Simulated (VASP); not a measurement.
Method: PBE GGA, VASP's PBE PAW potentials (set 64) (plane waves; VASP).

The input files of a VASP run:

**KPOINTS**
```
Automatic mesh
0
gamma
  7 5 1
0 0 0
```

### POSCAR
```
NiSi2(110) slab
1
    3.8557693988     0.0000000000     0.0000000000
    0.0000000000     5.4528809299    -0.0000000000
   -0.0000000000    -0.0000000000    30.5419701081
Si Ni
16 8
Direct
  0.5000000000   0.2649118979   0.2787367416
  0.0000000000   0.2519580450   0.3401862971
  0.0000000000   0.7480419550   0.3401862971
  0.5000000000   0.7350881021   0.2787367416
  0.5000000000   0.2484045539   0.4061603689
  0.0000000000   0.2499228927   0.4675136429
  0.0000000000   0.7500771073   0.4675136429
  0.5000000000   0.7515954461   0.4061603689
  0.5000000000   0.2500771073   0.5324863571
  0.0000000000   0.2515954461   0.5938396311
  0.0000000000   0.7484045539   0.5938396311
  0.5000000000   0.7499228927   0.5324863571
  0.5000000000   0.2480419550   0.6598137029
  0.0000000000   0.2350881021   0.7212632584
  0.0000000000   0.7649118979   0.7212632584
  0.5000000000   0.7519580450   0.6598137029
  0.0000000000   1.0000000000   0.2807290061
  0.5000000000   0.5000000000   0.3460275057
  0.0000000000   1.0000000000   0.4037297447
  0.5000000000   0.5000000000   0.4696653717
  0.0000000000   1.0000000000   0.5303346283
  0.5000000000   0.5000000000   0.5962702553
  0.0000000000   1.0000000000   0.6539724943
  0.5000000000   0.5000000000   0.7192709939
```

### INCAR
```
SYSTEM = NiSi2(110) slab
PREC = Normal; ENCUT = 400; LREAL = Auto
LASPH = .TRUE.
EDIFF = 1E-5; NELM = 100; NELMIN = 4
ALGO = Normal; LMAXMIX = 4
ISMEAR = 1; SIGMA = 0.1
GGA = PE
IBRION = 2; NSW = 120; ISIF = 2
EDIFFG = -0.03
LWAVE = .TRUE.; LCHARG = .FALSE.
DIPOL = 0.5 0.5 0.5
LDIPOL = .TRUE.; IDIPOL = 3
```

POTCAR, in this order: Si Ni (PBE.64 set). Program: vasp_std.

Output

File OSZICAR:
```
       N       E                     dE             d eps       ncg     rms          rms(c)
DAV:   1     0.914551714985E+03    0.91455E+03   -0.49803E+04  2072   0.125E+03
DAV:   2    -0.475198397220E+02   -0.96207E+03   -0.92254E+03  2208   0.325E+02
DAV:   3    -0.146341080190E+03   -0.98821E+02   -0.95452E+02  2420   0.132E+02
DAV:   4    -0.151479506878E+03   -0.51384E+01   -0.50702E+01  2736   0.279E+01
DAV:   5    -0.151681698680E+03   -0.20219E+00   -0.20182E+00  2904   0.500E+00    0.442E+01
DAV:   6    -0.187974168789E+03   -0.36292E+02   -0.60498E+02  2744   0.224E+02    0.728E+01
DAV:   7    -0.142232524989E+03    0.45742E+02   -0.13178E+02  2586   0.117E+02    0.245E+01
DAV:   8    -0.137122754426E+03    0.51098E+01   -0.83127E+01  3168   0.841E+01    0.154E+01
DAV:   9    -0.140533445313E+03   -0.34107E+01   -0.39671E+01  2984   0.740E+01    0.193E+01
DAV:  10    -0.135973724533E+03    0.45597E+01   -0.11021E+01  3296   0.546E+01    0.520E+00
DAV:  11    -0.136193716218E+03   -0.21999E+00   -0.35547E+00  3072   0.171E+01    0.474E+00
DAV:  12    -0.136147500489E+03    0.46216E-01   -0.61553E-01  2592   0.116E+01    0.304E+00
DAV:  13    -0.136150336365E+03   -0.28359E-02   -0.83012E-02  2568   0.189E+00    0.259E+00
DAV:  14    -0.136146859398E+03    0.34770E-02   -0.45228E-02  3136   0.323E+00    0.213E+00
DAV:  15    -0.136136663485E+03    0.10196E-01   -0.13379E-01  3080   0.614E+00    0.151E+00
DAV:  16    -0.136123952709E+03    0.12711E-01   -0.93574E-02  2960   0.468E+00    0.991E-01
DAV:  17    -0.136124127410E+03   -0.17470E-03   -0.17399E-02  2328   0.976E-01    0.898E-01
DAV:  18    -0.136123539554E+03    0.58786E-03   -0.10763E-03  2880   0.240E-01    0.806E-01
DAV:  19    -0.136122570626E+03    0.96893E-03   -0.12369E-03  3168   0.249E-01    0.566E-01
DAV:  20    -0.136121604558E+03    0.96607E-03   -0.42257E-03  3136   0.590E-01    0.162E-01
DAV:  21    -0.136121864350E+03   -0.25979E-03   -0.12112E-03  2616   0.159E-01    0.156E-01
DAV:  22    -0.136121941985E+03   -0.77635E-04   -0.22597E-04  2376   0.118E-01    0.921E-02
DAV:  23    -0.136122192564E+03   -0.25058E-03   -0.41505E-04  2508   0.106E-01    0.827E-02
DAV:  24    -0.136122402041E+03   -0.20948E-03   -0.21508E-04  2394   0.858E-02    0.945E-02
DAV:  25    -0.136122464804E+03   -0.62763E-04   -0.22405E-05  1466   0.411E-02    0.754E-02
DAV:  26    -0.136122573537E+03   -0.10873E-03   -0.52193E-05  2196   0.505E-02    0.347E-02
DAV:  27    -0.136122622265E+03   -0.48728E-04   -0.11190E-05  1466   0.211E-02    0.215E-02
DAV:  28    -0.136122655084E+03   -0.32818E-04   -0.94895E-06  1368   0.291E-02    0.180E-02
DAV:  29    -0.136122675467E+03   -0.20384E-04   -0.89694E-06  1352   0.259E-02    0.197E-02
DAV:  30    -0.136122683881E+03   -0.84132E-05   -0.40361E-06  1194   0.132E-02
   1 F= -.13612268E+03 E0= -.13612155E+03  d E =-.136123E+03
       N       E                     dE             d eps       ncg     rms          rms(c)
DAV:   1    -0.136124338654E+03   -0.16632E-02   -0.22889E-01  2094   0.154E+00    0.844E-02
DAV:   2    -0.136124622905E+03   -0.28425E-03   -0.38346E-03  2784   0.449E-01    0.884E-02
DAV:   3    -0.136124618305E+03    0.45999E-05   -0.83331E-04  2818   0.422E-01    0.767E-02
DAV:   4    -0.136124586380E+03    0.31925E-04   -0.27335E-04  3040   0.254E-01    0.468E-02
DAV:   5    -0.136124638106E+03   -0.51726E-04   -0.48291E-04  3224   0.328E-01    0.879E-02
DAV:   6    -0.136124579840E+03    0.58266E-04   -0.19939E-04  2968   0.226E-01    0.204E-02
DAV:   7    -0.136124577467E+03    0.23730E-05   -0.24657E-05  1616   0.553E-02
   2 F= -.13612458E+03 E0= -.13612347E+03  d E =-.189359E-02
       N       E                     dE             d eps       ncg     rms          rms(c)
DAV:   1    -0.136124887948E+03   -0.30811E-03   -0.93385E-02  2064   0.987E-01    0.543E-02
DAV:   2    -0.136125006286E+03   -0.11834E-03   -0.15634E-03  2864   0.296E-01    0.616E-02
DAV:   3    -0.136125000093E+03    0.61931E-05   -0.37678E-04  2752   0.288E-01    0.440E-02
DAV:   4    -0.136124989562E+03    0.10531E-04   -0.89786E-05  2568   0.161E-01    0.291E-02
DAV:   5    -0.136125008118E+03   -0.18556E-04   -0.12305E-04  2384   0.174E-01    0.460E-02
DAV:   6    -0.136124995116E+03    0.13003E-04   -0.13755E-04  2368   0.171E-01    0.187E-02
DAV:   7    -0.136124991400E+03    0.37154E-05   -0.19441E-05  1512   0.604E-02
   3 F= -.13612499E+03 E0= -.13612390E+03  d E =-.230752E-02
       N       E                     dE             d eps       ncg     rms          rms(c)
DAV:   1    -0.136124995525E+03   -0.40913E-06   -0.72825E-03  2088   0.278E-01    0.157E-02
DAV:   2    -0.136125006509E+03   -0.10984E-04   -0.13209E-04  2776   0.901E-02    0.191E-02
DAV:   3    -0.136125005136E+03    0.13729E-05   -0.28265E-05  1558   0.857E-02    0.115E-02
DAV:   4    -0.136125005881E+03   -0.74503E-06   -0.69575E-06  1158   0.416E-02
   4 F= -.13612501E+03 E0= -.13612392E+03  d E =-.232200E-02
       N       E                     dE             d eps       ncg     rms          rms(c)
DAV:   1    -0.136125642652E+03   -0.63752E-03   -0.11657E-01  2064   0.104E+00    0.585E-02
DAV:   2    -0.136125785148E+03   -0.14250E-03   -0.18480E-03  2928   0.337E-01    0.762E-02
DAV:   3    -0.136125753572E+03    0.31576E-04   -0.50280E-04  2776   0.343E-01    0.465E-02
DAV:   4    -0.136125758338E+03   -0.47660E-05   -0.18429E-04  2704   0.201E-01    0.489E-02
DAV:   5    -0.136125755084E+03    0.32533E-05   -0.19489E-04  2600   0.206E-01    0.362E-02
DAV:   6    -0.136125746643E+03    0.84412E-05   -0.85098E-05  2320   0.121E-01
   5 F= -.13612575E+03 E0= -.13612474E+03  d E =-.740762E-03
       N       E                     dE             d eps       ncg     rms          rms(c)
DAV:   1    -0.136125553250E+03    0.20183E-03   -0.43912E-01  2064   0.201E+00    0.111E-01
DAV:   2    -0.136126115152E+03   -0.56190E-03   -0.68959E-03  3088   0.648E-01    0.154E-01
DAV:   3    -0.136125997372E+03    0.11778E-03   -0.17881E-03  2882   0.627E-01    0.879E-02
DAV:   4    -0.136126054056E+03   -0.56684E-04   -0.90838E-04  3224   0.430E-01    0.114E-01
DAV:   5    -0.136125930346E+03    0.12371E-03   -0.59293E-04  3112   0.386E-01    0.324E-02
DAV:   6    -0.136125948328E+03   -0.17982E-04   -0.18077E-04  3010   0.155E-01    0.324E-02
DAV:   7    -0.136125936575E+03    0.11753E-04   -0.55194E-05  2076   0.869E-02    0.692E-03
DAV:   8    -0.136125936364E+03    0.21111E-06   -0.91523E-06  1158   0.216E-02
   6 F= -.13612594E+03 E0= -.13612513E+03  d E =-.930483E-03
       N       E                     dE             d eps       ncg     rms          rms(c)
DAV:   1    -0.136126043718E+03   -0.10714E-03   -0.78600E-02  2064   0.849E-01    0.480E-02
DAV:   2    -0.136126149254E+03   -0.10554E-03   -0.13032E-03  3120   0.285E-01    0.741E-02
DAV:   3    -0.136126119730E+03    0.29525E-04   -0.39201E-04  2752   0.282E-01    0.402E-02
DAV:   4    -0.136126130099E+03   -0.10370E-04   -0.18470E-04  2736   0.197E-01    0.464E-02
DAV:   5    -0.136126110020E+03    0.20079E-04   -0.85212E-05  2344   0.159E-01    0.138E-02
DAV:   6    -0.136126114334E+03   -0.43143E-05   -0.32456E-05  1626   0.711E-02
   7 F= -.13612611E+03 E0= -.13612522E+03  d E =-.110845E-02
```

OUTCAR:
```
------------------------ aborting loop because EDIFF is reached ----------------------------------------
  FORCE on cell =-STRESS in cart. coord.  units (eV):
  Direction    XX          YY          ZZ          XY          YZ          ZX
  --------------------------------------------------------------------------------------
  Total      -10.8733115     -9.9350705     -0.7815771      0.0000000      0.0000000      0.0000000
  in kB      -27.1292818    -24.7883386     -1.9500615      0.0000000      0.0000000      0.0000000
  external PRESSURE =     -17.9558940 kB  Pullay stress =       0.0000000 kB
  volume of cell :      642.15
      direct lattice vectors                 reciprocal lattice vectors
     3.855769399  0.000000000  0.000000000     0.259351610  0.000000000  0.000000000
     0.000000000  5.452880930  0.000000000     0.000000000  0.183389297  0.000000000
     0.000000000  0.000000000 30.541970108     0.000000000  0.000000000  0.032741830
 POSITION                                       TOTAL-FORCE (eV/Angst)
 -----------------------------------------------------------------------------------
      1.92788      1.44486      8.52266         0.000000      0.012253     -0.001010
      0.00000      1.36610     10.38512        -0.000000      0.003252      0.008022
      0.00000      4.08678     10.38512         0.000000     -0.003252      0.008022
      1.92788      4.00802      8.52266         0.000000     -0.012253     -0.001010
      1.92788      1.35616     12.40739         0.000000     -0.008091      0.007542
      0.00000      1.36169     14.27792         0.000000      0.004291      0.000235
      0.00000      4.09119     14.27792         0.000000     -0.004291      0.000235
      1.92788      4.09672     12.40739         0.000000      0.008091      0.007542
      1.92788      1.36475     16.26405        -0.000000     -0.004291     -0.000235
      0.00000      1.37028     18.13458         0.000000      0.008091     -0.007542
      0.00000      4.08260     18.13458         0.000000     -0.008091     -0.007542
      1.92788      4.08813     16.26405        -0.000000      0.004291     -0.000235
      1.92788      1.36034     20.15685         0.000000     -0.003252     -0.008022
      0.00000      1.28158     22.01931         0.000000     -0.012253      0.001010
      0.00000      4.17130     22.01931         0.000000      0.012253      0.001010
      1.92788      4.09254     20.15685         0.000000      0.003252     -0.008022
      0.00000      0.00000      8.56510         0.000000      0.000000     -0.007970
      1.92788      2.72644     10.57242         0.000000      0.000000      0.013575
      0.00000      0.00000     12.33432         0.000000      0.000000     -0.012860
      1.92788      2.72644     14.35187         0.000000      0.000000      0.008251
      0.00000      0.00000     16.19010         0.000000      0.000000     -0.008251
      1.92788      2.72644     18.20765         0.000000      0.000000      0.012860
      0.00000      0.00000     19.96955         0.000000      0.000000     -0.013575
      1.92788      2.72644     21.97687         0.000000      0.000000      0.007970
 -----------------------------------------------------------------------------------
    total drift:                               -0.000000      0.000000     -0.000000
  FREE ENERGIE OF THE ION-ELECTRON SYSTEM (eV)
  ---------------------------------------------------
  free  energy   TOTEN  =      -136.1261143342 eV

  energy  without entropy=     -136.1234316842  energy(sigma->0) =     -136.12522012

 reached required accuracy - stopping structural energy minimisation
```
(Selected blocks of OUTCAR.)

File CONTCAR:
```
NiSi2(110) slab
   1.00000000000000
     3.8557693988000001    0.0000000000000000    0.0000000000000000
     0.0000000000000000    5.4528809299000001    0.0000000000000000
     0.0000000000000000    0.0000000000000000   30.5419701080999992
  Si              Ni
    16     8
Direct
     0.5000000000000000    0.2649724058496242    0.2790476392499077
     0.0000000000000000    0.2505288468547880    0.3400279771668145
     0.0000000000000000    0.7494711531452121    0.3400279771668145
     0.5000000000000000    0.7350275941503758    0.2790476392499077
     0.5000000000000000    0.2487051345972002    0.4062406442256345
     0.0000000000000000    0.2497189524343927    0.4674852839495535
     0.0000000000000000    0.7502810475656074    0.4674852839495535
     0.5000000000000000    0.7512948654027998    0.4062406442256345
     0.5000000000000000    0.2502810475656073    0.5325147160504465
     0.0000000000000000    0.2512948654027998    0.5937593557743656
     0.0000000000000000    0.7487051345972002    0.5937593557743656
     0.5000000000000000    0.7497189524343926    0.5325147160504465
     0.5000000000000000    0.2494711531452120    0.6599720228331855
     0.0000000000000000    0.2350275941503759    0.7209523607500924
     0.0000000000000000    0.7649724058496242    0.7209523607500924
     0.5000000000000000    0.7505288468547879    0.6599720228331855
     0.0000000000000000    0.0000000000000000    0.2804369758164617
     0.5000000000000000    0.5000000000000000    0.3461604843989003
     0.0000000000000000    0.0000000000000000    0.4038482643726864
     0.5000000000000000    0.5000000000000000    0.4699064729361178
     0.0000000000000000    0.0000000000000000    0.5300935270638822
     0.5000000000000000    0.5000000000000000    0.5961517356273137
     0.0000000000000000    0.0000000000000000    0.6538395156010999
     0.5000000000000000    0.5000000000000000    0.7195630241835385
```

OUTCAR:
```
 val. band max:        2.7432662301   @ k =   0.0000   0.4000   0.0000

 cond. band min:       2.7768008406   @ k =   0.4286   0.2000   0.0000


 Fermi energy:         2.7663176756

 k-point     1 :       0.0000    0.0000    0.0000
  band No.  band energies     occupation
      1     -10.6439      2.00000
      2     -10.1387      2.00000
      3      -9.4557      2.00000
      4      -8.6602      2.00000
      5      -7.3984      2.00000
      6      -6.7785      2.00000
      7      -6.3405      2.00000
      8      -6.1843      2.00000
      9      -5.7737      2.00000
     10      -5.2020      2.00000
     11      -5.0876      2.00000
     12      -4.8873      2.00000
     13      -4.4828      2.00000
     14      -4.3967      2.00000
     15      -4.1646      2.00000
     16      -3.7772      2.00000
     17      -3.2370      2.00000
     18      -3.1379      2.00000
     19      -2.5311      2.00000
     20      -2.4831      2.00000
     21      -2.2820      2.00000
     22      -2.1708      2.00000
     23      -1.9214      2.00000
     24      -1.9112      2.00000
     25      -1.8708      2.00000
     26      -1.7805      2.00000
     27      -1.6867      2.00000
     28      -1.6008      2.00000
     29      -1.5611      2.00000
     30      -1.3943      2.00000
     31      -1.2371      2.00000
     32      -1.1016      2.00000
     33      -1.1004      2.00000
     34      -1.0457      2.00000
     35      -0.9532      2.00000
     36      -0.8674      2.00000
     37      -0.7758      2.00000
     38      -0.7657      2.00000
     39      -0.6492      2.00000
     40      -0.6458      2.00000
     41      -0.5791      2.00000
     42      -0.5670      2.00000
     43      -0.4965      2.00000
     44      -0.4711      2.00000
     45      -0.4587      2.00000
     46      -0.3840      2.00000
     47      -0.3402      2.00000
     48      -0.3389      2.00000
     49      -0.3320      2.00000
     50      -0.2365      2.00000
     51      -0.2088      2.00000
...
```

The cell is a thin slab with vacuum, built from NiSi2 (fluorite): (110) face. The run is not spin-polarised, so no magnetic state was tried.
